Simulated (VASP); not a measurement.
Computed with exact exchange on PBE orbitals, VASP's PBE PAW potentials (set 64) (plane waves; VASP).

A VASP calculation is set up with these files.

**INCAR**
```
AEXX=1.0
AGGAC=0.0
ALDAC=0.0
ALGO=Eigenval
EDIFF=1E-8
ENCUT=500
GGA=PE
ISMEAR=0
ISYM=3
LASPH=.TRUE.
LCHARG=.FALSE.
LHFCALC=.TRUE.
LREAL=.FALSE.
LWAVE=.FALSE.
NELM=1
PREC=Normal
PRECFOCK=Normal
SIGMA=0.01
SYSTEM=GaSb
```

File KPOINTS:
```
Automatic mesh
0
Gamma
4 4 4
0 0 0
```

POSCAR:
```
GaSb
1.0
  0.0000000000   3.0087790000   3.0087790000
  3.0087790000   0.0000000000   3.0087790000
  3.0087790000   3.0087790000   0.0000000000
Ga Sb
1 1
Cartesian
  0.0000000000   0.0000000000   0.0000000000
  1.5043895000   1.5043895000   1.5043895000
```

POTCAR, in this order: Ga_d_GW Sb_d_GW (PBE.64 set). Program: vasp_std. Read from the step before: WAVECAR.

The resulting files:

### OSZICAR
```
       N       E                     dE             d eps       ncg     rms          rms(c)
EIG:   1    -0.132318597113E+02   -0.13232E+02    0.00000E+00     0   0.000E+00
   1 F= -.13231860E+02 E0= -.13231860E+02  d E =-.233028E-16
```

**OUTCAR**
```
------------------------ aborting loop because EDIFF is reached ----------------------------------------
  volume of cell :       54.48
      direct lattice vectors                 reciprocal lattice vectors
     0.000000000  3.008779000  3.008779000    -0.166180368  0.166180368  0.166180368
     3.008779000  0.000000000  3.008779000     0.166180368 -0.166180368  0.166180368
     3.008779000  3.008779000  0.000000000     0.166180368  0.166180368 -0.166180368
  FREE ENERGIE OF THE ION-ELECTRON SYSTEM (eV)
  ---------------------------------------------------
  free  energy   TOTEN  =       -13.2318597113 eV

  energy  without entropy=      -13.2318597113  energy(sigma->0) =      -13.23185971

  exchange ACFDT corr.  =        -0.00000000  see jH, gK, PRB 81, 115126
```
(Selected blocks of OUTCAR.)

The energy is the exact-exchange total energy on fixed PBE orbitals and holds no correlation energy.

The compound is GaSb in the zinc blende structure. This cell is one point of a volume scan, at 0.96 of the reference volume. The k-mesh is coarse (spacing up to 0.45 per Å, 2π included), so the numbers may not be converged in it.
